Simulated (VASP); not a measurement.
These are LDA (Ceperley-Alder, Perdew-Zunger), VASP's LDA PAW potentials (set 64) (plane waves; VASP) values and carry that method's errors.

VASP ran on this input.

### KPOINTS
```
Automatic mesh
0
Gamma
9 9 8
0 0 0
```

**POSCAR**
```
SnO
1
    3.7319826989     0.0000000000     0.0000000000
    0.0000000000     3.7319826989     0.0000000000
    0.0000000000     0.0000000000     4.5930891685
Sn O
2 2
Direct
  0.5000000000   0.0000000000   0.7524157756
  0.0000000000   0.5000000000   0.2475842244
  0.5000000000   0.5000000000   0.0000000000
  0.0000000000   0.0000000000   0.0000000000
```

### INCAR
```
ALGO  =  Normal
EDIFF  =  1E-6
EDIFFG  =  -0.005
ENCUT  =  620
IBRION  =  2
ISIF  =  4
ISMEAR  =  0
LASPH  =  .True.
LCHARG  =  .False.
LMAXMIX  =  4
LREAL  =  .False.
LWAVE  =  .False.
NELM  =  100
NSW  =  40
PREC  =  Accurate
SIGMA  =  0.05
SYSTEM  =  SnO
```

POTCAR, in this order: Sn_d O (LDA.64 set). Program: vasp_std.

Output

OSZICAR:
```
       N       E                     dE             d eps       ncg     rms          rms(c)
DAV:   1     0.419511020165E+03    0.41951E+03   -0.22932E+04  3632   0.293E+03
DAV:   2     0.290231458597E+02   -0.39049E+03   -0.38400E+03  3816   0.625E+02
DAV:   3    -0.270017902812E+02   -0.56025E+02   -0.55483E+02  4368   0.201E+02
DAV:   4    -0.291536731163E+02   -0.21519E+01   -0.21368E+01  4072   0.434E+01
DAV:   5    -0.292133180110E+02   -0.59645E-01   -0.59631E-01  4680   0.740E+00    0.114E+01
DAV:   6    -0.257894229889E+02    0.34239E+01   -0.21814E+01  6096   0.517E+01    0.474E+00
DAV:   7    -0.257656863280E+02    0.23737E-01   -0.20129E+00  4152   0.977E+00    0.250E+00
DAV:   8    -0.257383696955E+02    0.27317E-01   -0.51561E-01  5536   0.556E+00    0.969E-01
DAV:   9    -0.257159778541E+02    0.22392E-01   -0.14250E-01  5576   0.410E+00    0.219E-01
DAV:  10    -0.257170698392E+02   -0.10920E-02   -0.13451E-02  5168   0.107E+00    0.140E-01
DAV:  11    -0.257166058140E+02    0.46403E-03   -0.27053E-03  5680   0.573E-01    0.224E-02
DAV:  12    -0.257166403133E+02   -0.34499E-04   -0.36490E-04  3824   0.120E-01    0.271E-02
DAV:  13    -0.257166369727E+02    0.33406E-05   -0.63277E-05  5328   0.105E-01    0.983E-03
DAV:  14    -0.257166360439E+02    0.92885E-06   -0.10631E-05  5528   0.387E-02    0.340E-03
DAV:  15    -0.257166359969E+02    0.46944E-07   -0.86056E-07  2200   0.108E-02
   1 F= -.25716636E+02 E0= -.25716369E+02  d E =-.257166E+02
       N       E                     dE             d eps       ncg     rms          rms(c)
DAV:   1    -0.257175215995E+02   -0.88556E-03   -0.45494E+00  4424   0.137E+01    0.425E-01
DAV:   2    -0.257277534390E+02   -0.10232E-01   -0.11934E-01  5304   0.312E+00    0.172E-01
DAV:   3    -0.257274492430E+02    0.30420E-03   -0.14173E-03  5320   0.344E-01    0.105E-01
DAV:   4    -0.257273017821E+02    0.14746E-03   -0.22014E-04  5704   0.249E-01    0.275E-02
DAV:   5    -0.257273001917E+02    0.15904E-05   -0.79549E-05  4512   0.836E-02    0.948E-03
DAV:   6    -0.257273003366E+02   -0.14493E-06   -0.71237E-06  4496   0.283E-02
   2 F= -.25727300E+02 E0= -.25726857E+02  d E =-.106643E-01
       N       E                     dE             d eps       ncg     rms          rms(c)
DAV:   1    -0.257272459599E+02    0.54232E-04   -0.10256E-01  4400   0.203E+00    0.651E-02
DAV:   2    -0.257274956629E+02   -0.24970E-03   -0.28061E-03  5232   0.497E-01    0.255E-02
DAV:   3    -0.257274868539E+02    0.88090E-05   -0.35497E-05  4872   0.699E-02    0.160E-02
DAV:   4    -0.257274831191E+02    0.37348E-05   -0.74332E-06  4824   0.506E-02    0.432E-03
DAV:   5    -0.257274831793E+02   -0.60189E-07   -0.25174E-06  2808   0.160E-02
   3 F= -.25727483E+02 E0= -.25727045E+02  d E =-.108472E-01
       N       E                     dE             d eps       ncg     rms          rms(c)
DAV:   1    -0.257304350372E+02   -0.29519E-02   -0.11671E-01  4024   0.291E+00    0.300E-01
DAV:   2    -0.257290672315E+02    0.13678E-02   -0.44874E-03  5112   0.109E+00    0.185E-01
DAV:   3    -0.257281895062E+02    0.87773E-03   -0.92385E-04  5256   0.553E-01    0.273E-02
DAV:   4    -0.257281989679E+02   -0.94617E-05   -0.25487E-04  4536   0.131E-01    0.116E-02
DAV:   5    -0.257281983223E+02    0.64562E-06   -0.18941E-05  4608   0.390E-02    0.395E-03
DAV:   6    -0.257281977922E+02    0.53008E-06   -0.16881E-06  2648   0.198E-02
   4 F= -.25728198E+02 E0= -.25727739E+02  d E =-.714613E-03
       N       E                     dE             d eps       ncg     rms          rms(c)
DAV:   1    -0.257341625558E+02   -0.59642E-02   -0.29032E-01  4008   0.459E+00    0.474E-01
DAV:   2    -0.257307699959E+02    0.33926E-02   -0.11266E-02  5048   0.172E+00    0.292E-01
DAV:   3    -0.257285878771E+02    0.21821E-02   -0.23132E-03  5312   0.881E-01    0.435E-02
DAV:   4    -0.257286118538E+02   -0.23977E-04   -0.65012E-04  4520   0.210E-01    0.183E-02
DAV:   5    -0.257286103171E+02    0.15368E-05   -0.46479E-05  4640   0.613E-02    0.614E-03
DAV:   6    -0.257286090835E+02    0.12336E-05   -0.41601E-06  3312   0.307E-02    0.172E-03
DAV:   7    -0.257286091285E+02   -0.45046E-07   -0.95206E-07  1968   0.112E-02
   5 F= -.25728609E+02 E0= -.25728172E+02  d E =-.112595E-02
```

OUTCAR:
```
------------------------ aborting loop because EDIFF is reached ----------------------------------------
  FORCE on cell =-STRESS in cart. coord.  units (eV):
  Direction    XX          YY          ZZ          XY          YZ          ZX
  --------------------------------------------------------------------------------------
  Total        0.5038805      0.5038805      0.4996294      0.0000000      0.0000000      0.0000000
  in kB       12.6198444     12.6198444     12.5133756      0.0000000      0.0000000      0.0000000
  external PRESSURE =      12.5843548 kB  Pullay stress =       0.0000000 kB
  volume of cell :       63.97
      direct lattice vectors                 reciprocal lattice vectors
     3.750321387  0.000000000  0.000000000     0.266643814  0.000000000  0.000000000
     0.000000000  3.750321387  0.000000000     0.000000000  0.266643814  0.000000000
     0.000000000 -0.000000000  4.548279521     0.000000000 -0.000000000  0.219863356
 POSITION                                       TOTAL-FORCE (eV/Angst)
 -----------------------------------------------------------------------------------
      1.87516     -0.00000      3.39748        -0.000000     -0.000000      0.000946
      0.00000      1.87516      1.15079         0.000000      0.000000     -0.000946
      1.87516      1.87516      0.00000         0.000000     -0.000000      0.000000
      0.00000      0.00000      0.00000         0.000000      0.000000      0.000000
 -----------------------------------------------------------------------------------
    total drift:                                0.000000      0.000000      0.000000
  FREE ENERGIE OF THE ION-ELECTRON SYSTEM (eV)
  ---------------------------------------------------
  free  energy   TOTEN  =       -25.7286091285 eV

  energy  without entropy=      -25.7277343313  energy(sigma->0) =      -25.72817173

 reached required accuracy - stopping structural energy minimisation
```
(Selected blocks of OUTCAR.)

File CONTCAR:
```
SnO
   1.00000000000000
     3.7503213873143646    0.0000000000000000    0.0000000000000000
     0.0000000000000000    3.7503213873143646    0.0000000000000000
     0.0000000000000000   -0.0000000000000000    4.5482795208001559
  Sn              O
     2     2
Direct
     0.5000000000000000    0.0000000000000000    0.7469824088388289
     0.0000000000000000    0.5000000000000000    0.2530175911611710
     0.5000000000000000    0.5000000000000000    0.0000000000000000
     0.0000000000000000    0.0000000000000000    0.0000000000000000
```

The compound is SnO in the litharge structure. This cell is one point of a volume scan, at 0.97 of the reference volume. Symmetry was kept, so distortions that lower it aren't found.
